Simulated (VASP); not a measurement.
OSZICAR of a VASP run on Sn (diamond):

File OSZICAR:
```
...
DAV:   7    -0.845737458327E+01    0.15379E-05   -0.11869E-05  3196   0.478E-02    0.178E-03
DAV:   8    -0.845737447753E+01    0.10574E-06   -0.80697E-07  2918   0.103E-02    0.734E-04
DAV:   9    -0.845737668406E+01   -0.22065E-05   -0.67428E-08  2160   0.385E-03    0.204E-04
DAV:  10    -0.845737657767E+01    0.10639E-06   -0.71181E-09  1354   0.115E-03    0.575E-05
DAV:  11    -0.845737656652E+01    0.11148E-07   -0.20596E-09  1356   0.628E-04
   6 F= -.84573766E+01 E0= -.84572869E+01  d E =-.268917E-03
       N       E                     dE             d eps       ncg     rms          rms(c)
DAV:   1    -0.881035832752E+01   -0.35298E+00   -0.73432E+00  3092   0.424E+01    0.333E+00
DAV:   2    -0.854318811898E+01    0.26717E+00   -0.59379E-01  3058   0.134E+01    0.166E+00
DAV:   3    -0.846114788117E+01    0.82040E-01   -0.20085E-01  3504   0.783E+00    0.352E-01
DAV:   4    -0.845760709503E+01    0.35408E-02   -0.22418E-02  3278   0.200E+00    0.709E-02
DAV:   5    -0.845764015881E+01   -0.33064E-04   -0.15450E-03  3132   0.439E-01    0.354E-02
DAV:   6    -0.845764750928E+01   -0.73505E-05   -0.14847E-04  3532   0.143E-01    0.975E-03
DAV:   7    -0.845764671133E+01    0.79795E-06   -0.18125E-05  3470   0.678E-02    0.195E-03
DAV:   8    -0.845764712570E+01   -0.41438E-06   -0.82248E-07  3124   0.818E-03    0.788E-04
DAV:   9    -0.845764706059E+01    0.65110E-07   -0.62096E-08  2150   0.391E-03
   7 F= -.84576471E+01 E0= -.84576193E+01  d E =-.833506E-04
       N       E                     dE             d eps       ncg     rms          rms(c)
DAV:   1    -0.857342855441E+01   -0.11578E+00   -0.30116E+00  8344   0.258E+01    0.185E+00
DAV:   2    -0.849059879902E+01    0.82830E-01   -0.22031E-01  9472   0.802E+00    0.977E-01
DAV:   3    -0.845852950025E+01    0.32069E-01   -0.86563E-02  9660   0.510E+00    0.189E-01
DAV:   4    -0.845823920445E+01    0.29030E-03   -0.14749E-02  8128   0.154E+00    0.609E-02
DAV:   5    -0.845819717667E+01    0.42028E-04   -0.63128E-04 10802   0.308E-01    0.272E-02
DAV:   6    -0.845819629964E+01    0.87703E-06   -0.75847E-05  7646   0.126E-01    0.538E-03
DAV:   7    -0.845819495399E+01    0.13457E-05   -0.79750E-06  8936   0.439E-02    0.257E-03
DAV:   8    -0.845819484025E+01    0.11374E-06   -0.82235E-07  8582   0.847E-03    0.118E-03
DAV:   9    -0.845819505330E+01   -0.21306E-06   -0.35292E-07  5878   0.871E-03    0.590E-04
DAV:  10    -0.845819497736E+01    0.75947E-07   -0.40540E-08  3746   0.335E-03
   8 F= -.84581950E+01 E0= -.84581546E+01  d E =-.121109E-03
       N       E                     dE             d eps       ncg     rms          rms(c)
DAV:   1    -0.857264804136E+01   -0.11445E+00   -0.16893E+00  8718   0.127E+01    0.162E+00
DAV:   2    -0.849866860352E+01    0.73979E-01   -0.16816E-01  8220   0.679E+00    0.101E+00
DAV:   3    -0.845659678780E+01    0.42072E-01   -0.12337E-01 10388   0.529E+00    0.146E-01
DAV:   4    -0.845821282032E+01   -0.16160E-02   -0.29205E-02  7750   0.225E+00    0.992E-02
DAV:   5    -0.845819597860E+01    0.16842E-04   -0.14025E-03  8824   0.515E-01    0.209E-02
DAV:   6    -0.845819261277E+01    0.33658E-05   -0.12969E-04  9502   0.187E-01    0.109E-02
DAV:   7    -0.845819492339E+01   -0.23106E-05   -0.20199E-05  7724   0.464E-02    0.374E-03
DAV:   8    -0.845819473738E+01    0.18602E-06   -0.13300E-06  9296   0.203E-02    0.136E-03
DAV:   9    -0.845819478944E+01   -0.52064E-07   -0.36387E-07  6760   0.545E-03
   9 F= -.84581948E+01 E0= -.84581544E+01  d E =-.121131E-03
       N       E                     dE             d eps       ncg     rms          rms(c)
DAV:   1    -0.851162096861E+01   -0.53426E-01   -0.15021E+00  8834   0.116E+01    0.109E+00
DAV:   2    -0.848110586330E+01    0.30515E-01   -0.94165E-02  8382   0.527E+00    0.684E-01
DAV:   3    -0.845801013019E+01    0.23096E-01   -0.54922E-02  9984   0.403E+00    0.871E-02
DAV:   4    -0.845871558964E+01   -0.70546E-03   -0.13783E-02  7820   0.145E+00    0.669E-02
DAV:   5    -0.845832060575E+01    0.39498E-03   -0.13478E-03  9434   0.425E-01    0.171E-02
DAV:   6    -0.845829314832E+01    0.27457E-04   -0.25574E-04  7926   0.167E-01    0.143E-02
DAV:   7    -0.845821148368E+01    0.81665E-04   -0.29570E-05  9264   0.411E-02    0.314E-03
DAV:   8    -0.845820328983E+01    0.81938E-05   -0.53090E-06  8838   0.246E-02    0.328E-03
DAV:   9    -0.845819572507E+01    0.75648E-05   -0.99924E-07  6040   0.977E-03    0.681E-04
DAV:  10    -0.845819530505E+01    0.42001E-06   -0.15012E-07  4842   0.609E-03    0.316E-04
DAV:  11    -0.845819511114E+01    0.19391E-06   -0.50129E-08  3712   0.230E-03    0.169E-04
DAV:  12    -0.845819511312E+01   -0.19763E-08   -0.11455E-08  3696   0.133E-03
  10 F= -.84581951E+01 E0= -.84581547E+01  d E =-.121090E-03
       N       E                     dE             d eps       ncg     rms          rms(c)
DAV:   1    -0.857314595166E+01   -0.11495E+00   -0.16800E+00  8884   0.128E+01    0.162E+00
DAV:   2    -0.849870669441E+01    0.74439E-01   -0.16321E-01  8212   0.666E+00    0.101E+00
DAV:   3    -0.845657324093E+01    0.42133E-01   -0.12256E-01 10234   0.531E+00    0.145E-01
DAV:   4    -0.845820202415E+01   -0.16288E-02   -0.29149E-02  7724   0.225E+00    0.980E-02
DAV:   5    -0.845819747074E+01    0.45534E-05   -0.14142E-03  9038   0.534E-01    0.213E-02
DAV:   6    -0.845819249411E+01    0.49766E-05   -0.12403E-04  9544   0.188E-01    0.107E-02
DAV:   7    -0.845819515349E+01   -0.26594E-05   -0.19180E-05  7800   0.410E-02    0.374E-03
DAV:   8    -0.845819495176E+01    0.20173E-06   -0.14120E-06  9724   0.263E-02    0.143E-03
DAV:   9    -0.845819498163E+01   -0.29872E-07   -0.29619E-07  6058   0.534E-03
  11 F= -.84581950E+01 E0= -.84581546E+01  d E =-.121113E-03
       N       E                     dE             d eps       ncg     rms          rms(c)
DAV:   1    -0.851604313169E+01   -0.57848E-01   -0.14271E+00  9080   0.118E+01    0.109E+00
DAV:   2    -0.848327018043E+01    0.32773E-01   -0.89249E-02  8416   0.504E+00    0.684E-01
DAV:   3    -0.845775406746E+01    0.25516E-01   -0.54575E-02  9686   0.399E+00    0.882E-02
DAV:   4    -0.845863126284E+01   -0.87720E-03   -0.13487E-02  7812   0.141E+00    0.677E-02
DAV:   5    -0.845819914925E+01    0.43211E-03   -0.13611E-03  9448   0.419E-01    0.167E-02
DAV:   6    -0.845821552308E+01   -0.16374E-04   -0.25382E-04  7964   0.166E-01    0.144E-02
DAV:   7    -0.845819900459E+01    0.16518E-04   -0.32201E-05  9258   0.440E-02    0.402E-03
DAV:   8    -0.845819658559E+01    0.24190E-05   -0.57639E-06  8632   0.296E-02    0.333E-03
DAV:   9    -0.845819549346E+01    0.10921E-05   -0.10280E-06  6246   0.102E-02    0.738E-04
DAV:  10    -0.845819528500E+01    0.20846E-06   -0.15613E-07  4998   0.632E-03    0.267E-04
DAV:  11    -0.845819522189E+01    0.63108E-07   -0.55523E-08  3700   0.233E-03
  12 F= -.84581952E+01 E0= -.84581549E+01  d E =-.121086E-03
       N       E                     dE             d eps       ncg     rms          rms(c)
DAV:   1    -0.857270418790E+01   -0.11451E+00   -0.16102E+00  8622   0.128E+01    0.162E+00
DAV:   2    -0.849896170455E+01    0.73742E-01   -0.16496E-01  8296   0.676E+00    0.101E+00
DAV:   3    -0.845660537878E+01    0.42356E-01   -0.12128E-01 10232   0.533E+00    0.144E-01
DAV:   4    -0.845821140858E+01   -0.16060E-02   -0.29128E-02  7772   0.225E+00    0.983E-02
DAV:   5    -0.845819433183E+01    0.17077E-04   -0.14212E-03  8906   0.514E-01    0.201E-02
DAV:   6    -0.845819264922E+01    0.16826E-05   -0.11936E-04  9520   0.176E-01    0.109E-02
DAV:   7    -0.845819519056E+01   -0.25413E-05   -0.17036E-05  8112   0.382E-02    0.390E-03
DAV:   8    -0.845819491404E+01    0.27652E-06   -0.15944E-06  9222   0.286E-02    0.122E-03
DAV:   9    -0.845819495213E+01   -0.38087E-07   -0.36302E-07  6580   0.510E-03
  13 F= -.84581950E+01 E0= -.84581546E+01  d E =-.121101E-03
       N       E                     dE             d eps       ncg     rms          rms(c)
DAV:   1    -0.848429692666E+01   -0.26102E-01   -0.17173E+00  5804   0.117E+01    0.749E-01
DAV:   2    -0.847321852233E+01    0.11078E-01   -0.74830E-02  5806   0.404E+00    0.461E-01
DAV:   3    -0.845939099449E+01    0.13828E-01   -0.24341E-02  6396   0.266E+00    0.380E-02
DAV:   4    -0.845991978394E+01   -0.52879E-03   -0.89495E-03  4828   0.925E-01    0.268E-02
DAV:   5    -0.845970911668E+01    0.21067E-03   -0.36508E-04  5772   0.194E-01    0.273E-03
DAV:   6    -0.845970412823E+01    0.49884E-05   -0.43047E-05  5586   0.429E-02    0.156E-03
DAV:   7    -0.845970176828E+01    0.23600E-05   -0.22801E-06  4510   0.115E-02    0.535E-04
DAV:   8    -0.845970197571E+01   -0.20743E-06   -0.20956E-07  3050   0.362E-03    0.246E-04
DAV:   9    -0.845970207741E+01   -0.10170E-06   -0.24403E-08  2284   0.174E-03    0.931E-05
DAV:  10    -0.845970210701E+01   -0.29599E-07   -0.85316E-09  2278   0.115E-03
  14 F= -.84597021E+01 E0= -.84596410E+01  d E =-.183295E-03
       N       E                     dE             d eps       ncg     rms          rms(c)
DAV:   1    -0.845176695771E+01    0.79351E-02   -0.27451E+00  4836   0.113E+01    0.180E-01
DAV:   2    -0.845968219913E+01   -0.79152E-02   -0.80458E-02  6574   0.272E+00    0.714E-02
DAV:   3    -0.845971847449E+01   -0.36275E-04   -0.76427E-04  5038   0.289E-01    0.518E-02
DAV:   4    -0.845970260818E+01    0.15866E-04   -0.85782E-05  6382   0.125E-01    0.810E-03
DAV:   5    -0.845970241587E+01    0.19231E-06   -0.11140E-05  4802   0.368E-02    0.210E-03
DAV:   6    -0.845970208855E+01    0.32732E-06   -0.13268E-06  5832   0.165E-02    0.671E-04
DAV:   7    -0.845970214666E+01   -0.58110E-07   -0.89838E-08  2344   0.394E-03
  15 F= -.84597021E+01 E0= -.84596410E+01  d E =-.183293E-03
```

Which electronic solver shows in the log?

It is blocked Davidson (ALGO = Normal, or the opening steps of other solvers). The INCAR had ALGO = Normal.

Can the final energy be trusted as converged?

Electronically, yes: the calculation finished and met its thresholds. But this is a finite-difference run for elastic constants (IBRION = 6), not a relaxation, so each ionic step after the first has a slightly strained cell or a displaced atom. The last energy is that of such a distorted structure, not of the relaxed crystal. It stopped with EDIFF = 1E-7, NELM = 100 (PBEsol GGA, plane waves, VASP's PBE PAW potentials (set 64)).

The compound is Sn in the diamond structure, grey tin, stable below 13 °C. It was relaxed first.
